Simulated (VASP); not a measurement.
Data:

```xyz
2
Lattice="0.0000 2.0435 2.0049 1.9898 0.0000 2.0049 1.9898 2.0435 0.0000" Properties=species:S:1:pos:R:3 pbc="T T T"
Li     0.0000     0.0000     0.0000
F      2.0513     2.0435     2.0049
```

Method: PBE GGA, VASP's PBE PAW potentials (set 64) (plane waves; VASP). Run with 520 eV cut-off, 10×10×10 Γ-centred mesh, Gaussian smearing of 0.050 eV, potentials Li_sv F.

Task: Give the stress tensor in GPa (positive for a compressed cell).

Result: 
```
3.42  0.00  0.00
0.00  0.68  0.00
0.00  0.00  2.11
```
The pressure is its mean diagonal, 2.07 GPa.

The compound is LiF in the rock salt structure. The cell was not relaxed at this level, atoms are displaced from their ideal sites.
